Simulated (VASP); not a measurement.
# SiC (Moissanite 3C): gap against volume and shear, part 3 of 4

Aim: follow the gap and pressure of SiC (Moissanite 3C) through compression, expansion and shear. All runs use LDA. Left out of this account: at least 1 further run (self-consistent run: a reference on another mesh). The start is a cell from a database of measured crystal structures.

VASP 6.6.1; LDA; plane waves and PAW (Si, C).

So far, least gap on mesh and path (eV): step 2 (bands, cell as listed) 1.30; step 3 (cell volume +4.0 %) 1.34; step 4 (cell volume +8.0 %) 1.36.

**5. Bands, sheared, principal strains -0.6, -0.3, +0.9 %**

The first cell is sheared at its own volume, which lowers its symmetry.

INCAR reads:

```
SYSTEM = SiC
PREC = Accurate
ENCUT = 520
EDIFF = 1E-06
NELM = 100
ISMEAR = -1
SIGMA = 0.05
LREAL = .FALSE.
ALGO = Normal
GGA = CA
NBANDS = 16
LORBIT = 11
LWAVE = .FALSE.
LCHARG = .FALSE.
KPAR = 2
```

POSCAR reads:

```
SiC
1.0
    0.0078370000      2.1743030000      2.1750700000
    2.2031280000      0.0051530000      2.1777540000
    2.1971410000      2.1709990000      0.0111410000
Si C
1 1
Direct
    0.0000000000      0.0000000000      0.0000000000
    0.2500000000      0.2500000000      0.2500000000
```

KPOINTS reads:

```
Automatic mesh
0
Gamma
9 9 9
0 0 0
```

KPOINTS_OPT reads:

```
Line mode
16
Line-mode
Reciprocal
  0.00000000  -0.50000000   0.00000000 X
  0.00000000   0.00000000   0.00000000 GAMMA

  0.00000000   0.00000000   0.00000000 GAMMA
  0.50000000   0.50000000   0.50000000 Y

  0.50000000   0.00000000   0.50000000 L
  0.00000000   0.00000000   0.00000000 GAMMA

  0.00000000   0.00000000   0.00000000 GAMMA
 -0.50000000   0.00000000   0.00000000 Z

 -0.50000000  -0.50000000   0.00000000 N
  0.00000000   0.00000000   0.00000000 GAMMA

  0.00000000   0.00000000   0.00000000 GAMMA
  0.00000000   0.50000000   0.50000000 M

  0.00000000   0.00000000   0.50000000 R
  0.00000000   0.00000000   0.00000000 GAMMA
```

Potentials, in the order of the species: Si and C (LDA family, release 64).

The run is started by

```bash
$ mpirun -np 2 vasp_std
```

Output:

```text
[... set-up lines as in an earlier step ...]
 entering main loop
       N       E                     dE             d eps       ncg     rms          rms(c)
DAV:   1     0.171167775922E+01    0.17117E+01   -0.36854E+03 12088   0.421E+02
DAV:   2    -0.182128641482E+02   -0.19925E+02   -0.19199E+02 16024   0.944E+01
DAV:   3    -0.186688718163E+02   -0.45601E+00   -0.45563E+00 13816   0.107E+01
DAV:   4    -0.186699863052E+02   -0.11145E-02   -0.11145E-02 15616   0.700E-01
DAV:   5    -0.186699898190E+02   -0.35138E-05   -0.35137E-05 13720   0.349E-02    0.906E+00
DAV:   6    -0.167212060788E+02    0.19488E+01   -0.58981E+00 15616   0.817E+00    0.379E+00
DAV:   7    -0.166563942778E+02    0.64812E-01   -0.39996E-01 16288   0.273E+00    0.187E+00
DAV:   8    -0.166356936315E+02    0.20701E-01   -0.23617E-02 13824   0.730E-01    0.164E-01
DAV:   9    -0.166350916757E+02    0.60196E-03   -0.29546E-03 15400   0.215E-01    0.868E-02
DAV:  10    -0.166351023182E+02   -0.10643E-04   -0.12589E-04 13584   0.550E-02    0.336E-02
DAV:  11    -0.166351030556E+02   -0.73738E-06   -0.14416E-06 15888   0.594E-03
   1 F= -.16635103E+02 E0= -.16635103E+02  d E =-.160380E-07
 Start KPOINTS_OPT (optional k-point list driver)
k-point batch [1-112\112]
       N       E                     dE             ncg
DAV:   1     0.805328262630E+04   -0.14410E+05     3696
DAV:   2     0.579267343426E+04   -0.22606E+04     4752
DAV:   3     0.573034104989E+04   -0.62332E+02     4048
DAV:   4     0.573019465988E+04   -0.14639E+00     5136
DAV:   5     0.573019423042E+04   -0.42946E-03     3904
DAV:   6     0.573019422888E+04   -0.15385E-05     4448
DAV:   7     0.573019422880E+04   -0.76162E-07     3160
```

It took 23 s on 2 MPI ranks of Intel Xeon Platinum 8559C (Emerald Rapids), shared host; peak memory 0.49 GiB.

Parts of OUTCAR (step 5):

```text
   k-points           NKPTS =    365   k-points in BZ     NKDIM =    365   number of bands    NBANDS=     16

   ENCUT  =  520.0 eV  38.22 Ry    6.18 a.u.   5.72  5.76  5.74*2*pi/ulx,y,z

   NELECT =       8.0000    total number of electrons

 E-fermi :   8.7797

 k-point     1 :       0.0000    0.0000    0.0000
  band No.  band energies     occupation
      1      -7.2539      2.00000
      2       8.0041      2.00000
      3       8.0803      2.00000
      4       8.1027      2.00000
      5      14.3366      0.00000
      6      15.1739      0.00000
      7      15.2636      0.00000
      8      15.3427      0.00000
      9      22.3370      0.00000
    ...

  Total       -0.7893354     -0.3789559     -0.3891463     -0.0280217     -0.1363196     -0.2180512
  in kB      -61.1181792    -29.3425295    -30.1315731     -2.1697201    -10.5552179    -16.8836896
  external PRESSURE =     -40.1974273 kB  Pullay stress =       0.0000000 kB

 POSITION                                       TOTAL-FORCE (eV/Angst)
 -----------------------------------------------------------------------------------
      0.00000      0.00000      0.00000         0.029356      0.048206      0.004852
      1.10203      1.08761      1.09099        -0.029356     -0.048206     -0.004852
 -----------------------------------------------------------------------------------
    total drift:                                0.000131      0.000212      0.000029

  FREE ENERGIE OF THE ION-ELECTRON SYSTEM (eV)
  ---------------------------------------------------
  free  energy   TOTEN  =       -16.6351030556 eV

  energy  without entropy=      -16.6351030395  energy(sigma->0) =      -16.63510305

[... 1 part as in an earlier step ...]

[... 14 further parts left out ...]
```

The path and its labels are those of the sheared lattice, so a letter need not mean the same point as in the unstrained cell.

Numbers from this step:

```
irreducible k-points              : 365
symmetry operations               : 1
free energy (TOTEN)               : -16.64 eV
Fermi energy                      : 8.780 eV
pressure                          : -4.020 GPa
least gap on mesh and path        : 1.225 eV
least direct gap on mesh and path : 4.452 eV
```

The electronic bands at the labelled points (eV, zero at the valence-band top; v1 is the highest filled band, c1 the lowest empty one):

```
          point     v3     v2     v1    c1    c2     c3     c4
              X  -8.60  -1.16  -1.02  5.35  7.04   7.16   9.88
0.47 of the way  -4.70  -0.74  -0.65  5.84  7.68   7.77   9.36
              Γ  -0.10  -0.02   0.00  6.23  7.07   7.16   7.24
0.47 of the way  -3.96  -0.62  -0.52  6.04  7.75   7.85   9.00
              Y  -8.61  -1.14  -0.99  5.41  7.06   7.23   9.90
      jump to L  -7.80  -3.33  -3.23  1.23  4.08  13.59  13.95
0.47 of the way  -3.63  -2.21  -2.12  3.62  5.90  10.56  10.85
              Γ  -0.10  -0.02   0.00  6.23  7.07   7.16   7.24
0.47 of the way  -3.91  -0.66  -0.54  5.94  7.68   7.86   9.06
              Z  -8.59  -1.18  -1.03  5.30  6.97   7.21   9.87
      jump to N  -7.81  -3.29  -3.26  1.23  4.08  13.58  13.95
0.47 of the way  -3.63  -2.18  -2.14  3.62  5.90  10.56  10.85
              Γ  -0.10  -0.02   0.00  6.23  7.07   7.16   7.24
0.53 of the way  -3.74  -2.09  -2.04  3.64  6.01  10.71  10.74
              M  -7.95  -3.18  -3.12  1.34  4.28  13.80  13.82
      jump to R  -8.59  -1.19  -1.05  5.27  6.97   7.14   9.86
0.47 of the way  -4.66  -0.78  -0.67  5.77  7.64   7.76   9.39
              Γ  -0.10  -0.02   0.00  6.23  7.07   7.16   7.24
```

Of the projections kept (Si, C), the largest for each band there, as a share of the weight inside these atoms' spheres; weight between the spheres isn't counted:

| point | v3 | v2 | v1 | c1 | c2 | c3 | c4 |
| --- | --- | --- | --- | --- | --- | --- | --- |
| X | Si 0.61 | C 0.72 | C 0.73 | Si 0.58 | Si 0.90 | Si 0.91 | C 0.93 |
| Γ | C 0.89 | C 0.90 | C 0.89 | C 0.78 | Si 0.97 | Si 0.98 | Si 0.98 |
| Y | Si 0.61 | C 0.72 | C 0.73 | Si 0.58 | Si 0.90 | Si 0.91 | C 0.93 |
| L | Si 0.65 | C 0.58 | C 0.58 | Si 0.51 | Si 0.89 | C 0.60 | C 0.59 |
| Γ | C 0.89 | C 0.90 | C 0.89 | C 0.78 | Si 0.97 | Si 0.98 | Si 0.98 |
| Z | Si 0.61 | C 0.72 | C 0.73 | Si 0.58 | Si 0.90 | Si 0.90 | C 0.93 |

The electronic bands as a text plot (rows in eV, shown from -8.0 to 7.2 only):

```
    6.9 |++    +++    ++      ++++    ++     ++++++ +     +     +
    6.3 |    +++++++        +  +++++           ++++  +        +++
    5.6 |++++       ++++   + ++     +++    ++ +    +       +++
    5.0 |                              +     +      + +   +
    4.4 |               +++ +           +++            +++
    3.7 |                                   +        +
    3.1 |                  +               +
    2.5 |                                             +
    1.8 |                ++               +            ++
    1.2 |               +               ++               +
    0.6 |
   -0.1 |     *****            ****            ***            ***
   -0.7 |***** * * *****      *  * *****      *   *       ******
   -1.3 |**           **     **       **     **    **     **
   -2.0 |     *   *         **    *         *      * *
   -2.6 |                 **              ** *      * **      *
   -3.2 |    *     *    *** *      *    **             ***
   -3.9 |                                   *        *       *
   -4.5 |   *       *      *        *      *
   -5.1 |                                             *     *
   -5.8 |                 *               *
   -6.4 |  *         *   *           *                 *
   -7.0 |                                *              *  *
   -7.7 | *           * *             * *                *
         X      Γ     Y|L       Γ      Z|N      Γ       M|R     Γ
```

The gap is 1.22 eV, indirect, from Γ to L. That is -0.08 eV from the cell as listed. The pressure is -4.02 GPa, and the symmetry operations fall from 24 to 1.

**6. Bands, volume times 0.96**

The cell is compressed evenly, with fractional positions held.

INCAR is that of step 5.

POSCAR reads:

```
SiC
1.0
    0.0000000000      2.1495504440      2.1495504440
    2.1495504440      0.0000000000      2.1495504440
    2.1495504440      2.1495504440      0.0000000000
Si C
1 1
Direct
    0.0000000000      0.0000000000      0.0000000000
    0.2500000000      0.2500000000      0.2500000000
```

KPOINTS is that of step 5.

KPOINTS_OPT reads:

```
Line mode
16
Line-mode
Reciprocal
  0.00000000   0.00000000   0.00000000 GAMMA
  0.50000000   0.00000000   0.50000000 X

  0.50000000   0.00000000   0.50000000 X
  0.50000000   0.25000000   0.75000000 W

  0.50000000   0.25000000   0.75000000 W
  0.37500000   0.37500000   0.75000000 K

  0.37500000   0.37500000   0.75000000 K
  0.00000000   0.00000000   0.00000000 GAMMA

  0.00000000   0.00000000   0.00000000 GAMMA
  0.50000000   0.50000000   0.50000000 L

  0.50000000   0.50000000   0.50000000 L
  0.62500000   0.25000000   0.62500000 U

  0.62500000   0.25000000   0.62500000 U
  0.50000000   0.25000000   0.75000000 W

  0.50000000   0.25000000   0.75000000 W
  0.50000000   0.50000000   0.50000000 L

  0.50000000   0.50000000   0.50000000 L
  0.37500000   0.37500000   0.75000000 K

  0.62500000   0.25000000   0.62500000 U
  0.50000000   0.00000000   0.50000000 X
```

The run is started by

```bash
$ mpirun -np 2 vasp_std
```

Output:

```text
[... set-up lines as in an earlier step ...]
 entering main loop
       N       E                     dE             d eps       ncg     rms          rms(c)
DAV:   1     0.134559749011E+01    0.13456E+01   -0.36616E+03  1168   0.416E+02
DAV:   2    -0.183355479454E+02   -0.19681E+02   -0.18932E+02  1544   0.931E+01
DAV:   3    -0.187959811200E+02   -0.46043E+00   -0.45999E+00  1328   0.107E+01
DAV:   4    -0.187970808170E+02   -0.10997E-02   -0.10997E-02  1472   0.697E-01
DAV:   5    -0.187970841019E+02   -0.32849E-05   -0.32848E-05  1328   0.331E-02    0.951E+00
DAV:   6    -0.167338311378E+02    0.20633E+01   -0.59420E+00  1448   0.837E+00    0.402E+00
DAV:   7    -0.166559515466E+02    0.77880E-01   -0.45026E-01  1528   0.289E+00    0.195E+00
DAV:   8    -0.166351678124E+02    0.20784E-01   -0.24206E-02  1336   0.747E-01    0.163E-01
DAV:   9    -0.166345878818E+02    0.57993E-03   -0.28464E-03  1424   0.216E-01    0.884E-02
DAV:  10    -0.166345951852E+02   -0.73034E-05   -0.11977E-04  1344   0.541E-02    0.355E-02
DAV:  11    -0.166345957154E+02   -0.53019E-06   -0.14849E-06  1480   0.596E-03
   1 F= -.16634596E+02 E0= -.16634596E+02  d E =-.163994E-07
 Start KPOINTS_OPT (optional k-point list driver)
k-point batch [1-35\160]
       N       E                     dE             ncg
DAV:   1     0.141907800329E+04   -0.90800E+04     1136
DAV:   2     0.740549788300E+03   -0.67853E+03     1480
DAV:   3     0.726627497533E+03   -0.13922E+02     1360
DAV:   4     0.726598217539E+03   -0.29280E-01     1432
DAV:   5     0.726598136873E+03   -0.80666E-04     1368
DAV:   6     0.726598136575E+03   -0.29807E-06     1320
[...]
k-point batch [141-160\160]
       N       E                     dE             ncg
DAV:   1     0.566743930531E+04   -0.67840E+04      672
DAV:   2     0.530448018279E+04   -0.36296E+03      896
DAV:   3     0.529697503447E+04   -0.75051E+01      776
DAV:   4     0.529695928640E+04   -0.15748E-01      848
DAV:   5     0.529695924148E+04   -0.44920E-04      792
DAV:   6     0.529695924129E+04   -0.18270E-06      816
```

The job ended after 7.2 s (2 MPI ranks; peak memory 0.23 GiB).

Parts of OUTCAR (step 6):

```text
   ENCUT  =  520.0 eV  38.22 Ry    6.18 a.u.   5.65  5.65  5.65*2*pi/ulx,y,z

   NELECT =       8.0000    total number of electrons

 E-fermi :   9.2382

 k-point     1 :       0.0000    0.0000    0.0000
  band No.  band energies     occupation
      1      -7.1056      2.00000
      2       8.5328      2.00000
      3       8.5328      2.00000
      4       8.5328      2.00000
      5      15.3078      0.00000
      6      16.0100      0.00000
      7      16.0100      0.00000
      8      16.0100      0.00000
      9      23.2312      0.00000
    ...

  Total        0.6693320      0.6693320      0.6693320      0.0000000      0.0000000      0.0000000
  in kB       53.9857602     53.9857602     53.9857602      0.0000000      0.0000000      0.0000000
  external PRESSURE =      53.9857602 kB  Pullay stress =       0.0000000 kB

 POSITION                                       TOTAL-FORCE (eV/Angst)
 -----------------------------------------------------------------------------------
      0.00000      0.00000      0.00000         0.000000      0.000000     -0.000000
      1.07478      1.07478      1.07478        -0.000000     -0.000000      0.000000
 -----------------------------------------------------------------------------------
    total drift:                                0.000000      0.000000      0.000000

  FREE ENERGIE OF THE ION-ELECTRON SYSTEM (eV)
  ---------------------------------------------------
  free  energy   TOTEN  =       -16.6345957154 eV

  energy  without entropy=      -16.6345956990  energy(sigma->0) =      -16.63459571

[... 4 parts as in an earlier step ...]

[... 12 further parts left out ...]
```

Numbers from this step:

- irreducible k-points: 35
- symmetry operations: 24
- free energy (TOTEN): -16.63 eV
- Fermi energy: 9.238 eV
- pressure: 5.399 GPa
- least gap on mesh and path: 1.269 eV
- least direct gap on mesh and path: 4.541 eV

Electronic bands along the path, in eV, zero at the valence-band top; v1 is the highest filled band, c1 the lowest empty one:

| point | v3 | v2 | v1 | c1 | c2 | c3 | c4 |
| --- | --- | --- | --- | --- | --- | --- | --- |
| Γ | 0.00 | 0.00 | 0.00 | 6.78 | 7.48 | 7.48 | 7.48 |
| 0.47 of the way | -2.96 | -1.82 | -1.82 | 4.42 | 6.71 | 10.49 | 10.49 |
| X | -7.94 | -3.27 | -3.27 | 1.27 | 4.33 | 14.30 | 14.30 |
| 0.53 of the way | -7.57 | -4.30 | -4.27 | 3.21 | 6.29 | 11.98 | 13.40 |
| W | -7.08 | -5.21 | -4.87 | 5.19 | 9.70 | 9.79 | 9.80 |
| 0.53 of the way | -7.26 | -5.62 | -3.58 | 4.09 | 8.16 | 10.81 | 12.01 |
| K | -7.37 | -5.77 | -2.66 | 3.07 | 7.89 | 12.06 | 12.75 |
| 0.47 of the way | -4.83 | -3.31 | -0.65 | 6.67 | 8.29 | 8.53 | 9.40 |
| Γ | 0.00 | 0.00 | 0.00 | 6.78 | 7.48 | 7.48 | 7.48 |
| 0.47 of the way | -3.94 | -0.56 | -0.56 | 6.38 | 8.08 | 8.08 | 9.46 |
| L | -8.78 | -1.06 | -1.06 | 5.76 | 7.29 | 7.29 | 10.15 |
| 0.53 of the way | -8.14 | -3.68 | -1.83 | 4.64 | 8.51 | 9.29 | 11.36 |
| U | -7.37 | -5.77 | -2.66 | 3.07 | 7.89 | 12.06 | 12.75 |
| 0.47 of the way | -7.26 | -5.62 | -3.58 | 4.09 | 8.16 | 10.81 | 12.01 |
| W | -7.08 | -5.21 | -4.87 | 5.19 | 9.70 | 9.79 | 9.80 |
| 0.47 of the way | -7.93 | -4.00 | -2.50 | 5.20 | 7.59 | 10.65 | 11.15 |
| L | -8.78 | -1.06 | -1.06 | 5.76 | 7.29 | 7.29 | 10.15 |
| 0.47 of the way | -8.28 | -3.20 | -1.69 | 4.95 | 8.13 | 8.87 | 11.38 |
| K | -7.37 | -5.77 | -2.66 | 3.07 | 7.89 | 12.06 | 12.75 |
| jump to U | -7.37 | -5.77 | -2.66 | 3.07 | 7.89 | 12.06 | 12.75 |
| 0.47 of the way | -7.75 | -4.48 | -3.09 | 2.10 | 5.49 | 13.51 | 13.80 |
| X | -7.94 | -3.27 | -3.27 | 1.27 | 4.33 | 14.30 | 14.30 |

Of the projections kept (Si, C), the largest for each band there, as a share of the weight inside these atoms' spheres; weight between the spheres isn't counted:

| point | v3 | v2 | v1 | c1 | c2 | c3 | c4 |
| --- | --- | --- | --- | --- | --- | --- | --- |
| Γ | C 0.90 | C 0.90 | C 0.90 | C 0.81 | Si 0.98 | Si 0.98 | Si 0.98 |
| X | Si 0.64 | C 0.58 | C 0.58 | C 0.51 | Si 0.91 | C 0.60 | C 0.60 |
| W | Si 0.68 | C 0.61 | Si 0.54 | C 0.98 | Si 0.69 | C 0.54 | Si 0.69 |
| K | Si 0.66 | C 0.51 | C 0.61 | Si 0.53 | C 0.53 | C 0.52 | C 0.65 |
| Γ | C 0.90 | C 0.90 | C 0.90 | C 0.81 | Si 0.98 | Si 0.98 | Si 0.98 |
| L | Si 0.61 | C 0.73 | C 0.73 | Si 0.57 | Si 0.92 | Si 0.92 | C 0.94 |

The electronic bands as a text plot (rows in eV, shown from -8.0 to 7.3 only):

```
    7.0 |++ +       +        + ++++++     ++          ++ +    +
    6.3 |  + +                       +++
    5.7 |     +    +        +           ++++          +++++
    5.0 |   +  +     ++    +                +    +++++         +
    4.4 |       +++    +                                   +    +
    3.8 |    +      +    ++                  +  +           +
    3.1 |     +         +                     ++             +
    2.5 |          +                                          +
    1.9 |      +  +                                            +
    1.2 |       ++                                              +
    0.6 |
    0.0 |*                    *******
   -0.7 | **                 *  *  * ****
   -1.3 |  **              **  **        ***          *****
   -2.0 |    *            *   *     *      ***       * *   **
   -2.6 |   * **        **     *              **      *   *  **
   -3.2 |       ***          **      *      *   *   **         **
   -3.9 |    *     *   *                           *       *
   -4.5 |     *     ***     *         *      *   *             *
   -5.1 |            **    * *                   ****       * *
   -5.8 |      *       **** *                 ***            *
   -6.4 |                  *           *
   -7.0 |       *    ******                     ****         *
   -7.7 |        ****                   *    ***    *       * ***
         Γ       X    W  K        Γ      L     U  W     L   K|U X
```

The gap is 1.27 eV, indirect, from Γ to X. That is -0.04 eV from the cell as listed. The pressure is 5.40 GPa.

[end of part 3 of 4]

[Lines on the potential files, build, host, timing and source positions are cut from VASP's logs without a mark.]

[Logs are printed without paths, hosts, clocks, repeated set-up lines and the standing remarks that a program may print on its own settings, such as how far it seeks lower states.]

[Hosts, paths, dates, database ids (printed as entryN), source tags and the programs' standing remarks are cut or masked in the printed files.]

[A measured line is paired with the nearest computed mode of its activity, which favours agreement.]

[In band tables of VASP the shares of atoms and orbitals are scaled to a sum of 1 inside the atoms' spheres.]
